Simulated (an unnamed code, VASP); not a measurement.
## Cross-check of AlGa7As8 between VASP and the unnamed code

Aim: how closely do two programs agree when they are given the same cell, functional and k mesh? The cell is taken from a series of runs on this material, whose earlier steps may have relaxed, scaled, displaced or heated it; both programs get it as it stands.

Main program and level: unnamed code; plane waves, with VASP 6.6.1 beside it; PBEsol.

## (1) Starting point

Symmetry: F-43m, No. 216, cubic system. Conventional cell: a = 11.308 Å, b = 11.308 Å, c = 11.308 Å, α = 90.00°, β = 90.00°, γ = 90.00°. Nearest to As lie 4 Ga at 2.45 Å. As has 1 Al at 2.45 Å and 3 Ga at 2.45 Å nearest. Nearest to Ga lie 4 As at 2.45 Å. Nearest to Al lie 4 As at 2.45 Å. Farther neighbours are not listed.

## (2) VASP: relaxation of cell and atoms, PBEsol, pair 1

The relaxed volume is the usual yardstick between codes: in a stiff, nearly cubic crystal its relative difference is about their pressure difference at one cell divided by the bulk modulus.

Lines of VASP's logs that name or quote its potential files are left out.

INCAR reads:

```
SYSTEM = AlGa7As8
PREC = Accurate
ENCUT = 500
EDIFF = 1E-07
NELM = 120
ISMEAR = -1
SIGMA = 0.02
LREAL = .FALSE.
ALGO = Normal
GGA = PS
NBANDS = 83
LORBIT = 11
LWAVE = .FALSE.
LCHARG = .FALSE.
ISIF = 3
IBRION = 2
NSW = 80
EDIFFG = -0.005
LASPH = .TRUE.
GGA_COMPAT = .FALSE.
NELMIN = 4
EFERMI = MIDGAP
KPAR = 4
```

POSCAR reads:

```
AlGa7As8
1.0
    0.0000000000      5.6538750000      5.6538750000
    5.6538750000      0.0000000000      5.6538750000
    5.6538750000      5.6538750000      0.0000000000
As Ga Al
8 7 1
Direct
    0.3750000000      0.3750000000      0.3750000000
    0.3750000000      0.3750000000      0.8750000000
    0.3750000000      0.8750000000      0.3750000000
    0.3750000000      0.8750000000      0.8750000000
    0.8750000000      0.3750000000      0.3750000000
    0.8750000000      0.3750000000      0.8750000000
    0.8750000000      0.8750000000      0.3750000000
    0.8750000000      0.8750000000      0.8750000000
    0.0000000000      0.0000000000      0.5000000000
    0.0000000000      0.5000000000      0.0000000000
    0.0000000000      0.5000000000      0.5000000000
    0.5000000000      0.0000000000      0.0000000000
    0.5000000000      0.0000000000      0.5000000000
    0.5000000000      0.5000000000      0.0000000000
    0.5000000000      0.5000000000      0.5000000000
    0.0000000000      0.0000000000      0.0000000000
```

KPOINTS reads:

```
Automatic mesh
0
Gamma
4 4 4
0 0 0
```

Potentials, in the order of the species: As, Ga_d and Al (PBE family, release 64).

Started as:

```sh
> mpirun -np 4 vasp_std
```

Numbers of over 12 decimals in the logs are rounded to 6 here.

Log:

```text
[banner, memory and clock lines left out]
running    4 mpi-ranks, on    1 nodes
 distrk:  each k-point on    1 cores,    4 groups
 distr:  one band on    1 cores,    1 groups

 POSCAR found type information on POSCAR AsGaAl
 POSCAR found :  3 types and      16 ions
|                                                                             |
|               ----> ADVICE to this user running VASP <----                  |
|                                                                             |
|     You enforced a specific xc type in the INCAR file but a different       |
|     [... a line on the potential file left out ...]
|     I HOPE YOU KNOW WHAT YOU ARE DOING!                                     |
|                                                                             |

 LDA part: xc-table for (Slater+PW92), standard interpolation
 POSCAR, INCAR and KPOINTS ok, starting setup
 FFT: planning ... GRIDC
 FFT: planning ... GRID_SOFT
 FFT: planning ... GRID
 WAVECAR not read
 entering main loop
       N       E                     dE             d eps       ncg     rms          rms(c)
DAV:   1     0.132591128457E+04    0.13259E+04   -0.55343E+04  1478   0.213E+03
DAV:   2     0.204596536451E+03   -0.11213E+04   -0.10749E+04  1400   0.627E+02
DAV:   3    -0.516592340237E+02   -0.25626E+03   -0.24307E+03  1592   0.198E+02
DAV:   4    -0.741164155685E+02   -0.22457E+02   -0.22124E+02  1608   0.565E+01
DAV:   5    -0.753025420152E+02   -0.11861E+01   -0.11828E+01  1837   0.141E+01    0.853E+00
DAV:   6    -0.739091168170E+02    0.13934E+01   -0.24554E+00  1919   0.136E+01    0.479E+00
DAV:   7    -0.736514066677E+02    0.25771E+00   -0.12640E+00  1634   0.399E+00    0.145E+00
DAV:   8    -0.736451324062E+02    0.62743E-02   -0.22462E-01  1583   0.407E+00    0.384E-01
DAV:   9    -0.736460920521E+02   -0.95965E-03   -0.25191E-02  1640   0.181E+00    0.108E-01
DAV:  10    -0.736468451281E+02   -0.75308E-03   -0.69297E-03  1808   0.700E-01    0.772E-02
DAV:  11    -0.736471225162E+02   -0.27739E-03   -0.14361E-03  1576   0.258E-01    0.314E-02
DAV:  12    -0.736471878156E+02   -0.65299E-04   -0.23832E-04  1510   0.242E-01    0.789E-03
DAV:  13    -0.736471959652E+02   -0.81496E-05   -0.90404E-05  2168   0.835E-02    0.565E-03
DAV:  14    -0.736471965895E+02   -0.62423E-06   -0.92524E-06  1656   0.227E-02    0.248E-03
DAV:  15    -0.736471969777E+02   -0.38818E-06   -0.16204E-06  1544   0.124E-02    0.107E-03
DAV:  16    -0.736471971467E+02   -0.16907E-06   -0.30166E-07  1189   0.635E-03    0.416E-04
DAV:  17    -0.736471971377E+02    0.90076E-08   -0.97043E-08   944   0.384E-03
   1 F= -.73647197E+02 E0= -.73647197E+02  d E =-.736472E+02
[...]
2 F= -.73649724E+02 E0= -.73649724E+02  d E =-.252725E-02
[...]
3 F= -.73650298E+02 E0= -.73650298E+02  d E =-.310134E-02
[...]
4 F= -.73650298E+02 E0= -.73650298E+02  d E =-.310080E-02
[...]
5 F= -.73650332E+02 E0= -.73650331E+02  d E =-.335707E-04
 trial-energy change:   -0.000034  1 .order   -0.000036   -0.000051   -0.000021
 step:   1.5813(harm=  1.5813)  dis= 0.00102  next Energy=   -73.650341 (dE=-0.432E-04)
 bond charge predicted
       N       E                     dE             d eps       ncg     rms          rms(c)
DAV:   1    -0.736503315201E+02   -0.30857E-07   -0.39605E-03  1628   0.212E-01    0.723E-03
DAV:   2    -0.736503399405E+02   -0.84204E-05   -0.90852E-05  1888   0.424E-02    0.318E-03
DAV:   3    -0.736503399663E+02   -0.25859E-07   -0.40502E-06  1834   0.110E-02    0.177E-03
DAV:   4    -0.736503399010E+02    0.65342E-07   -0.30919E-07  1272   0.145E-02
   6 F= -.73650340E+02 E0= -.73650340E+02  d E =-.419638E-04
 curvature:  -0.77 expect dE=-0.206E-05 dE for cont linesearch -0.123E-08
 trial: gam=-0.01418 g(F)=  0.702E-06 g(S)=  0.198E-05 ort = 0.292E-06 (trialstep = 0.107E+01)
 search vector abs. value=  0.269E-05
 reached required accuracy - stopping structural energy minimisation
```

Hardware: 4 MPI ranks of Intel Xeon Platinum 8488C (Sapphire Rapids), shared host.

OUTCAR, selected parts (step 2):

```text
ion  position               nearest neighbor table
   1  0.375  0.375  0.375-  14 2.45  15 2.45  11 2.45  13 2.45
   2  0.375  0.375  0.875-  14 2.45  15 2.45  10 2.45  12 2.45
   3  0.375  0.875  0.375-  12 2.45  13 2.45   9 2.45  15 2.45
   4  0.375  0.875  0.875-  12 2.45  13 2.45  14 2.45  16 2.45
   5  0.875  0.375  0.375-  10 2.45  11 2.45   9 2.45  15 2.45
   6  0.875  0.375  0.875-  10 2.45  11 2.45  14 2.45  16 2.45
   7  0.875  0.875  0.375-   9 2.45  16 2.45  13 2.45  11 2.45
   8  0.875  0.875  0.875-   9 2.45  16 2.45  12 2.45  10 2.45
   9  0.000  0.000  0.500-   7 2.45   8 2.45   3 2.45   5 2.45
  10  0.000  0.500  0.000-   5 2.45   6 2.45   2 2.45   8 2.45
  11  0.000  0.500  0.500-   5 2.45   6 2.45   1 2.45   7 2.45
  12  0.500  0.000  0.000-   3 2.45   4 2.45   2 2.45   8 2.45
  13  0.500  0.000  0.500-   3 2.45   4 2.45   1 2.45   7 2.45
  14  0.500  0.500  0.000-   1 2.45   2 2.45   4 2.45   6 2.45
  15  0.500  0.500  0.500-   1 2.45   2 2.45   3 2.45   5 2.45
  16  0.000  0.000  0.000-   7 2.45   8 2.45   4 2.45   6 2.45

  LATTYP: Found a face centered cubic cell.
 ALAT       =    11.3077500000

 Subroutine GETGRP returns: Found 24 space group operations
 (whereof 24 operations were pure point group operations)

The static configuration has the point symmetry T_d .

 Found      8 irreducible k-points:

   k-points           NKPTS =      8   k-points in BZ     NKDIM =      8   number of bands    NBANDS=     83

   dimension x,y,z NGX =    60 NGY =   60 NGZ =   60
   dimension x,y,z NGXF=   120 NGYF=  120 NGZF=  120

   ENCUT  =  500.0 eV  36.75 Ry    6.06 a.u.  14.58 14.58 14.58*2*pi/ulx,y,z

   NELECT =     134.0000    total number of electrons

 k-points in reciprocal lattice and weights: Automatic mesh
   0.00000000  0.00000000  0.00000000       0.016
   0.25000000  0.00000000  0.00000000       0.125
   0.50000000  0.00000000  0.00000000       0.062
   0.25000000  0.25000000  0.00000000       0.094
   0.50000000  0.25000000  0.00000000       0.375
  -0.25000000  0.25000000  0.00000000       0.188
   0.50000000  0.50000000  0.00000000       0.047
  -0.25000000  0.50000000  0.25000000       0.094

 average (electrostatic) potential at core
       1 -50.2049       2 -50.2049       3 -50.2049       4 -50.1133       5 -50.2049
       6 -50.1133       7 -50.1133       8 -50.1133       9 -66.2270      10 -66.2270
      11 -66.2270      12 -66.2270      13 -66.2270      14 -66.2270      15 -66.2173
      16 -76.3000

 E-fermi :   4.0294

 k-point     1 :       0.0000    0.0000    0.0000
  band No.  band energies     occupation
    ...
     63       2.6721      2.00000
     64       2.6721      2.00000
     65       3.7484      2.00000
     66       3.7484      2.00000
     67       3.7484      2.00000
     68       4.2884      0.00000
     69       4.6903      0.00000
     70       4.6903      0.00000
     71       4.6903      0.00000
     72       5.0306      0.00000
    ...

 k-point     2 :       0.2500    0.0000    0.0000
  band No.  band energies     occupation
    ...
     63       2.3637      2.00000
     64       2.7702      2.00000
     65       2.7702      2.00000
     66       3.5255      2.00000
     67       3.5255      2.00000
     68       4.8879      0.00000
     69       5.3392      0.00000
     70       5.3417      0.00000
     71       5.3417      0.00000
     72       5.4684      0.00000
    ...

 k-point     3 :       0.5000    0.0000    0.0000
  band No.  band energies     occupation
    ...
     63       1.7854      2.00000
     64       3.0660      2.00000
     65       3.0660      2.00000
     66       3.1334      2.00000
     67       3.1334      2.00000
     68       5.1729      0.00000
     69       5.3003      0.00000
     70       5.7900      0.00000
     71       5.7900      0.00000
     72       5.9075      0.00000
    ...

  Total        0.0148107      0.0148107      0.0148107      0.0000000     -0.0000000      0.0000000
  in kB        0.0652519      0.0652519      0.0652519      0.0000000     -0.0000000      0.0000000
  external PRESSURE =       0.0652519 kB  Pullay stress =       0.0000000 kB

  energy-cutoff  :      500.00
  volume of cell :      363.66
      direct lattice vectors                 reciprocal lattice vectors
    -0.000000000  5.665272203  5.665272203    -0.088257013  0.088257013  0.088257013
     5.665272203  0.000000000  5.665272203     0.088257013 -0.088257013  0.088257013
     5.665272203  5.665272203  0.000000000     0.088257013  0.088257013 -0.088257013

 POSITION                                       TOTAL-FORCE (eV/Angst)
 -----------------------------------------------------------------------------------
      4.24902      4.24902      4.24902        -0.000793     -0.000793     -0.000793
      7.08152      7.08152      4.24902         0.000793      0.000793     -0.000793
      7.08152      4.24902      7.08152         0.000793     -0.000793      0.000793
      9.91396      7.08185      7.08185         0.000719     -0.000719     -0.000719
      4.24902      7.08152      7.08152        -0.000793      0.000793      0.000793
      7.08185      9.91396      7.08185        -0.000719      0.000719     -0.000719
      7.08185      7.08185      9.91396        -0.000719     -0.000719      0.000719
      9.91396      9.91396      9.91396         0.000719      0.000719      0.000719
      8.49791      8.49791     11.32877        -0.000000      0.000000     -0.000366
      8.49791     11.32877      8.49791        -0.000000     -0.000366     -0.000000
      5.66704      8.49791      8.49791         0.000366      0.000000     -0.000000
     11.32877      8.49791      8.49791        -0.000366      0.000000     -0.000000
      8.49791      5.66704      8.49791        -0.000000      0.000366     -0.000000
      8.49791      8.49791      5.66704        -0.000000      0.000000      0.000366
      5.66527      5.66527      5.66527        -0.000000      0.000000     -0.000000
      0.00000      0.00000      0.00000        -0.000000      0.000000     -0.000000
 -----------------------------------------------------------------------------------
    total drift:                                0.000000      0.000000     -0.000000

  FREE ENERGIE OF THE ION-ELECTRON SYSTEM (eV)
  ---------------------------------------------------
  free  energy   TOTEN  =       -73.6503399010 eV

  energy  without entropy=      -73.6503398580  energy(sigma->0) =      -73.65033988

 reached required accuracy - stopping structural energy minimisation

 total charge
# of ion       s       p       d       tot
------------------------------------------
    1        1.212   1.586   0.031   2.829
    2        1.212   1.586   0.031   2.829
    3        1.212   1.586   0.031   2.829
    4        1.208   1.611   0.029   2.848
    5        1.212   1.586   0.031   2.829
    6        1.208   1.611   0.029   2.848
    7        1.208   1.611   0.029   2.848
    8        1.208   1.611   0.029   2.848
    9        0.882   0.796   9.993  11.671
   10        0.882   0.796   9.993  11.671
   11        0.882   0.796   9.993  11.671
   12        0.882   0.796   9.993  11.671
   13        0.882   0.796   9.993  11.671
   14        0.882   0.796   9.993  11.671
   15        0.883   0.797   9.993  11.673
   16        0.407   0.371   0.000   0.778
--------------------------------------------------
tot         16.260  18.729  70.195 105.184

[... 3 further parts left out ...]
```

CONTCAR:

```
AlGa7As8
   1.00000000000000
    -0.0000000000000000    5.6652722034874357    5.6652722034874357
     5.6652722034874357    0.0000000000000000    5.6652722034874357
     5.6652722034874357    5.6652722034874357    0.0000000000000000
  As              Ga              Al
     8     7     1
Direct
     0.3750060316971026    0.3750060316971026    0.3750060316971026
     0.3750060316971026    0.3750060316971026    0.8749819049086924
     0.3750060316971026    0.8749819049086924    0.3750060316971026
     0.3750699115267588    0.8749766961577471    0.8749766961577471
     0.8749819049086924    0.3750060316971026    0.3750060316971026
     0.8749766961577471    0.3750699115267588    0.8749766961577471
     0.8749766961577471    0.8749766961577471    0.3750699115267588
     0.8749766961577471    0.8749766961577471    0.8749766961577471
     0.9998435530269637    0.9998435530269637    0.5001564469730363
     0.9998435530269637    0.5001564469730363    0.9998435530269637
     0.9998435530269637    0.5001564469730363    0.5001564469730363
     0.5001564469730363    0.9998435530269637    0.9998435530269637
     0.5001564469730363    0.9998435530269637    0.5001564469730363
     0.5001564469730363    0.5001564469730363    0.9998435530269637
     0.5000000000000000    0.5000000000000000    0.5000000000000000
     0.0000000000000000    0.0000000000000000    0.0000000000000000
```

The run keeps the 24 symmetry operations of its start, so it cannot find a distortion of lower symmetry.

(Part 1 of 3 ends here.)

[Lines on the potential files, build, host, timing and source positions are cut from VASP's logs without a mark.]

[Logs are printed without paths, hosts, clocks, repeated set-up lines and the standing remarks that a program may print on its own settings, such as how far it seeks lower states.]

[Hosts, paths, dates, database ids (printed as entryN), source tags and the programs' standing remarks are cut or masked in the printed files.]

[VASP runs that did not converge can be left out without a line of their own.]
